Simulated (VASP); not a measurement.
# Hf2Pd2Se2Br2O3 (Immm) in VASP: single point with PBE+D4

Aim: the single point of Hf2Pd2Se2Br2O3 with PBE+D4.

Program: VASP 6.6.1. These are calculated values, not measurements. Logs are shortened: lines on timing, memory, paths and dates and some standing lists are left out, and cuts for length are marked.

## 1. The cell of the first run

The structure is orthorhombic, space group Immm (No. 71). The conventional cell has a = 3.749 Å, b = 5.212 Å, c = 24.652 Å, α = 90.00°, β = 90.00°, γ = 90.00°. Hf (site symmetry mm2) has 3 O at 1.94 to 1.95 Å within 2.6 Å. Within 3.4 Å of Pd (site symmetry mm2) lie 2 Se at 2.47 Å and 5 Br at 2.52 to 3.28 Å and 2 O at 3.34 Å. Within 3.3 Å of Se (site symmetry mm2) lie 2 Pd at 2.47 Å and 2 Hf at 2.79 Å and 4 O at 3.25 Å. Within 3.5 Å of Br (site symmetry mm2) lie 5 Pd at 2.52 to 3.28 Å and 1 Hf at 3.31 Å and 2 O at 3.36 Å and 2 Se at 3.48 Å. O (site symmetry mm2) has 2 Hf at 1.95 Å within 2.6 Å. Within 2.6 Å of O (site symmetry mmm) lie 2 Hf at 1.94 Å.

## 2. Single point, PBE+D4

The input, INCAR:

```
SYSTEM = Hf2Pd2Se2Br2O3
PREC = Accurate ; ENCUT = 520
EDIFF = 1E-6 ; ISMEAR = -1
SIGMA = 0.05 ; LREAL = .False.
LASPH = .True. ; NELM = 60
ALGO = Normal ; ISIF = 2
LWAVE = .False. ; LCHARG = .True.
GGA = PE ; IVDW = 13
LELF = .True. ; LVHAR = .True.
NBANDS = 53
```

The input, KPOINTS:

```
regular mesh
0
Gamma
  6 6 6
  0 0 0
```

The input, POSCAR:

```
Hf2Pd2Se2Br2O3
1.0
   -1.8744629201      2.6059337147     12.3261633246
    1.8744629201     -2.6059337147     12.3261633246
    1.8744629201      2.6059337147    -12.3261633246
Hf Pd Se Br O
2 2 2 2 3
Direct
    0.9213583976      0.9213583976      0.0000000000
    0.0786416024      0.0786416024      0.0000000000
    0.6847825056      0.6847825056      0.0000000000
    0.3152174944      0.3152174944      0.0000000000
    0.6194246219      0.1194246219      0.5000000000
    0.3805753781      0.8805753781      0.5000000000
    0.7870930470      0.7870930470      0.0000000000
    0.2129069530      0.2129069530      0.0000000000
    0.9002791124      0.4002791124      0.5000000000
    0.0997208876      0.5997208876      0.5000000000
    0.0000000000      0.0000000000      0.0000000000
```

Potentials or basis: VASP PAW PBE potentials, release 64 (Hf_pv, Pd, Se, Br, O).

Started as:

```bash
> cat potpaw_PBE.64/Hf_pv/POTCAR potpaw_PBE.64/Pd/POTCAR potpaw_PBE.64/Se/POTCAR potpaw_PBE.64/Br/POTCAR potpaw_PBE.64/O/POTCAR > POTCAR
> mpirun -np 1 vasp_std > vasp.out
```

OUTCAR:

```text
SYSTEM = Hf2Pd2Se2Br2O3
   PREC = Accurate
   ENCUT = 520
   EDIFF = 1E-6
   ISMEAR = -1
   LREAL = .False.
   LASPH = .True.
   NELM = 60
   ISIF = 2
   GGA = PE
   IVDW = 13

 ion  position               nearest neighbor table
   1  0.921  0.921  0.000-  11 1.94   9 1.95   9 1.95   6 2.79   6 2.79   7 3.31
   2  0.079  0.079  0.000-  11 1.94  10 1.95  10 1.95   5 2.79   5 2.79   8 3.31
   3  0.685  0.685  0.000-   5 2.47   5 2.47   7 2.52
   4  0.315  0.315  0.000-   6 2.47   6 2.47   8 2.52
   5  0.619  0.119  0.500-   3 2.47   3 2.47   2 2.79   2 2.79
   6  0.381  0.881  0.500-   4 2.47   4 2.47   1 2.79   1 2.79
   7  0.787  0.787  0.000-   3 2.52   1 3.31
   8  0.213  0.213  0.000-   4 2.52   2 3.31
   9  0.900  0.400  0.500-   1 1.95   1 1.95
  10  0.100  0.600  0.500-   2 1.95   2 1.95
  11  0.000  0.000  0.000-   1 1.94   2 1.94

  LATTYP: Found a body centered orthorhombic cell.
 ALAT       =     3.7489258402
 B/A-ratio  =     1.3902295355
 C/A-ratio  =     6.5758373732

  Lattice vectors:

 A1 = (  -1.8744629201,   2.6059337147,  12.3261633246)
 A2 = (   1.8744629201,  -2.6059337147,  12.3261633246)
 A3 = (   1.8744629201,   2.6059337147, -12.3261633246)

Analysis of symmetry for initial positions (statically):
=====================================================================
 Subroutine PRICEL returns:
 Original cell was already a primitive cell.

 Routine SETGRP: Setting up the symmetry group for a
 body centered orthorhombic supercell.

 Subroutine GETGRP returns: Found  8 space group operations
 (whereof  8 operations were pure point group operations)
 out of a pool of  8 trial point group operations.

The static configuration has the point symmetry D_2h.

Analysis of symmetry for dynamics (positions and initial velocities):
=====================================================================
 Subroutine PRICEL returns:
 Original cell was already a primitive cell.

 Routine SETGRP: Setting up the symmetry group for a
 body centered orthorhombic supercell.

 Subroutine GETGRP returns: Found  8 space group operations
 (whereof  8 operations were pure point group operations)
 out of a pool of  8 trial point group operations.

The dynamic configuration has the point symmetry D_2h.

 Subroutine INISYM returns: Found  8 space group operations
 (whereof  8 operations are pure point group operations),
 and found     1 'primitive' translations

----------------------------------------------------------------------------------------

                                     Primitive cell

  volume of cell :     240.8397

  direct lattice vectors                    reciprocal lattice vectors
    -1.874462920  2.605933715 12.326163325     0.000000000  0.191869807  0.040564123
     1.874462920 -2.605933715 12.326163325     0.266743073  0.000000000  0.040564123
     1.874462920  2.605933715-12.326163325     0.266743073  0.191869807  0.000000000

  length of vectors
    12.737299717 12.737299717 12.737299717     0.196110864  0.269809776  0.328581634

  position of ions in fractional coordinates (direct lattice)
     0.921358398  0.921358398  0.000000000
     0.078641602  0.078641602  0.000000000
     0.684782506  0.684782506  0.000000000
     0.315217494  0.315217494  0.000000000
     0.619424622  0.119424622  0.500000000
     0.380575378  0.880575378  0.500000000
     0.787093047  0.787093047  0.000000000
     0.212906953  0.212906953  0.000000000
     0.900279112  0.400279112  0.500000000
     0.099720888  0.599720888  0.500000000
     0.000000000  0.000000000  0.000000000

  ion indices of the primitive-cell ions
   primitive index   ion index
                 1           1
                 2           2
                 3           3
                 4           4
                 5           5
                 6           6
                 7           7
                 8           8
                 9           9
                10          10
                11          11

----------------------------------------------------------------------------------------

 KPOINTS: regular mesh

Automatic generation of k-mesh.
 Grid dimensions read from file:
 generate k-points for:    6    6    6

 Generating k-lattice:

  Cartesian coordinates                     Fractional coordinates (reciprocal lattice)
     0.000000000  0.031978301  0.006760687     0.166666667 -0.000000000  0.000000000
     0.044457179  0.000000000  0.006760687     0.000000000  0.166666667  0.000000000
     0.044457179  0.031978301  0.000000000     0.000000000 -0.000000000  0.166666667

  Length of vectors
     0.032685144  0.044968296  0.054763606

  Shift w.r.t. Gamma in fractional coordinates (k-lattice)
     0.000000000  0.000000000  0.000000000

 Subroutine IBZKPT returns following result:
 ===========================================

 Found     46 irreducible k-points:

 Following reciprocal coordinates:
            Coordinates               Weight
  0.000000  0.000000  0.000000      1.000000
  0.166667  0.000000  0.000000      4.000000
  0.333333 -0.000000  0.000000      4.000000
  0.500000 -0.000000  0.000000      2.000000
  0.000000  0.166667  0.000000      4.000000
  0.166667  0.166667  0.000000      8.000000
[... 16 lines left out ...]
 -0.166667  0.166667  0.166667      2.000000
  0.166667  0.333333  0.166667      4.000000
 [... further k-points ...]
   k-points           NKPTS =     46   k-points in BZ     NKDIM =     46   number of bands    NBANDS=     53
   number of dos      NEDOS =    301   number of ions     NIONS =     11
   total plane-waves  NPLWV = 884736
   dimension x,y,z NGX =    96 NGY =   96 NGZ =   96
   dimension x,y,z NGXF=   192 NGYF=  192 NGZF=  192
   ions per type =               2   2   2   2   3
   NGX,Y,Z   is equivalent  to a cutoff of  12.53, 12.53, 12.53 a.u.
   NGXF,Y,Z  is equivalent  to a cutoff of  25.06, 25.06, 25.06 a.u.
 SYSTEM =  Hf2Pd2Se2Br2O3
   PREC   = accura    normal or accurate (medium, high low for compatibility)
   ISTART =      0    job   : 0-new  1-cont  2-samecut
   ICHARG =      2    charge: 1-file 2-atom 10-const
   ISPIN  =      1    spin polarized calculation?
   LNONCOLLINEAR =      F non collinear calculations
   LSORBIT =      F    spin-orbit coupling
   LASPH  =      T    aspherical Exc in radial PAW
   ENCUT  =  520.0 eV  38.22 Ry    6.18 a.u.  23.68 23.68 23.68*2*pi/ulx,y,z
   NELM   =     60;   NELMIN=  2; NELMDL= -5     # of ELM steps
   EDIFF  = 0.1E-05   stopping-criterion for ELM
   LREAL  =      F    real-space projection
   EDIFFG = 0.1E-04   stopping-criterion for IOM
   NSW    =      0    number of steps for IOM
   IBRION =     -1    ionic relax: 0-MD 1-quasi-New 2-CG
   NFREE  =      0    steps in history (QN), initial steepest desc. (CG)
   ISIF   =      2    stress and relaxation
   ISYM   =      2    0-nonsym 1-usesym 2-fastsym
   POTIM  = 0.5000    time-step for ionic-motion
   TEBEG  =    0.0;   TEEND  =   0.0 temperature during run
   PSTRESS=    0.0 pullay stress
   NELECT =      84.0000    total number of electrons
   NUPDOWN=      -1.0000    fix difference up-down
   EMIN   =  10.00;   EMAX   =-10.00  energy-range for DOS
   EFERMI =   0.00;   METHOD = LEGACY
   ISMEAR =    -1;   SIGMA  =   0.05  broadening in eV -4-tet -1-fermi 0-gaus
   EFERMI_NEDOS =   21; number of points for ismear=-14 and -15
   IALGO  =     38    algorithm
   IMIX   =      4    mixing-type and parameters
     AMIX     =   0.40;   BMIX     =  1.00
     AMIX_MAG =   1.60;   BMIX_MAG =  1.00
  volume/ion in A,a.u.               =      21.89       147.75
  Fermi-wavevector in a.u.,A,eV,Ry     =   1.152370  2.177663 18.067942  1.327956
  Thomas-Fermi vector in A             =   2.289021
   LORBIT       =      0    0 simple, 1 ext, 2 COOP (PROOUT), +10 PAW based schemes
   GGA     = PE    functional components
   LHFCALC =     F    Hartree Fock is set to
   AEXX    =    0.0000 exact exchange contribution
   IVDW    =    13    specifies the selected vdW correction
   LEPSILON=     F    determine dielectric tensor
   LRPA    =     F    only Hartree local field effects (RPA)
 non-spin polarized calculation
  energy-cutoff  :      520.00
  volume of cell :      240.84
 maximum number of plane-waves:      6524
   NGX = 47   NGY = 47   NGZ = 47

 number of electron      84.0000005 magnetization

 Free energy of the ion-electron system (eV)
  ---------------------------------------------------
  ext. energy  EPLUGINS =         0.00000000
  ---------------------------------------------------
  free energy    TOTEN  =       -71.04456016 eV

  energy without entropy =      -70.98508485  energy(sigma->0) =      -71.01482250

 E-fermi :   2.6250     XC(G=0):  -9.2665

 val. band max:        2.6158678978   @ k =   0.5000  -0.3333   0.1667
 cond. band min:       2.6256577265   @ k =  -0.1667   0.1667   0.1667
 fundamental gap:      0.0097898287
 Fermi energy:         2.6250119682

 k-point     1 :       0.0000    0.0000    0.0000
  band No.  band energies     occupation
      1     -28.2724      2.00000
      2     -28.1254      2.00000
      3     -28.1134      2.00000
      4     -28.1087      2.00000
      5     -27.9434      2.00000
      6     -27.9391      2.00000
[... 45 lines left out ...]
     52       7.3474      0.00000
     53       7.8408      0.00000

 k-point     2 :       0.1667    0.0000    0.0000
  band No.  band energies     occupation
      1     -28.2723      2.00000
      2     -28.1254      2.00000
      3     -28.1144      2.00000
      4     -28.1097      2.00000
      5     -27.9434      2.00000
      6     -27.9391      2.00000
[... 45 lines left out ...]
     52       7.6512      0.00000
     53       8.0623      0.00000
[... 1174 lines left out ...]
     52       7.4258      0.00000
     53       7.7200      0.00000

 k-point    24 :       0.1667    0.3333    0.1667
  band No.  band energies     occupation
      1     -28.2529      2.00000
      2     -28.2468      2.00000
      3     -28.2422      2.00000
      4     -28.1062      2.00000
      5     -28.1049      2.00000
      6     -28.1003      2.00000
[... 45 lines left out ...]
     52       7.9623      0.00000
     53       7.9932      0.00000

 [... further k-points ...]

------------------------ aborting loop because EDIFF is reached ----------------------------------------

  DFT-D4 for vdW energy calculation

  Edisp (eV):   -2.85934

  FORCE on cell =-STRESS in cart. coord.  units (eV):
  Direction    XX          YY          ZZ          XY          YZ          ZX
  --------------------------------------------------------------------------------------
  -------------------------------------------------------------------------------------
  Total      -1.04856    -0.36040    -0.80920     0.00000     0.00000     0.00000
  in kB      -6.97553    -2.39756    -5.38316     0.00000     0.00000     0.00000
  external pressure =       -4.92 kB  Pullay stress =        0.00 kB

 VOLUME and BASIS-vectors are now :
 -----------------------------------------------------------------------------
  energy-cutoff  :      520.00
  volume of cell :      240.84
      direct lattice vectors                 reciprocal lattice vectors
    -1.874462920  2.605933715 12.326163325     0.000000000  0.191869807  0.040564123
     1.874462920 -2.605933715 12.326163325     0.266743073  0.000000000  0.040564123
     1.874462920  2.605933715-12.326163325     0.266743073  0.191869807  0.000000000

 POSITION                                       TOTAL-FORCE (eV/Angst)
 -----------------------------------------------------------------------------------
      0.00000      0.00000     22.71363         0.000000     -0.000000      0.043769
      0.00000      0.00000      1.93870        -0.000000     -0.000000     -0.043769
      0.00000      0.00000     16.88148         0.000000     -0.000000      0.004316
      0.00000      0.00000      7.77084        -0.000000      0.000000     -0.004316
      0.00000      2.60593      2.94409         0.000000     -0.000000     -0.015734
      1.87446      0.00000      9.38207         0.000000      0.000000      0.015734
      0.00000      0.00000     19.40367        -0.000000     -0.000000      0.015342
      0.00000      0.00000      5.24865         0.000000     -0.000000     -0.015342
      0.00000      2.60593      9.86781         0.000000      0.000000      0.082914
      1.87446      0.00000      2.45835        -0.000000     -0.000000     -0.082914
      0.00000      0.00000      0.00000         0.000000     -0.000000      0.000000
 -----------------------------------------------------------------------------------
    total drift:                               -0.000000      0.000000     -0.000000

  FREE ENERGIE OF THE ION-ELECTRON SYSTEM (eV)
  ---------------------------------------------------
  free  energy   TOTEN  =       -73.9038997764 eV

  energy  without entropy=      -73.8444244648  energy(sigma->0) =      -73.87416212
```

Wall time 63 min (1 thread of Intel Xeon 6975P-C (Granite Rapids), shared host); peak memory 2 GiB.

What came out:

```yaml
Free_energy: -73.9039 eV
Pressure: -0.5 GPa
Largest_force: 0.083 eV/Å
Band_gap_on_the_k_mesh: zero (bands 42 and 43 overlap by 0.08 eV)
Dispersion_energy_per_atom: -0.260 eV
```

Forces in eV/Å, atoms in the order of the input:
```
Hf   0.000  0.000  0.044
Hf   0.000  0.000 -0.044
Pd   0.000  0.000  0.004
Pd   0.000  0.000 -0.004
Se   0.000  0.000 -0.016
Se   0.000  0.000  0.016
Br   0.000  0.000  0.015
Br   0.000  0.000 -0.015
O    0.000  0.000  0.083
O    0.000  0.000 -0.083
O    0.000  0.000  0.000
```

Caveat: spin-orbit coupling is left out, which moves the levels of the heavy elements.
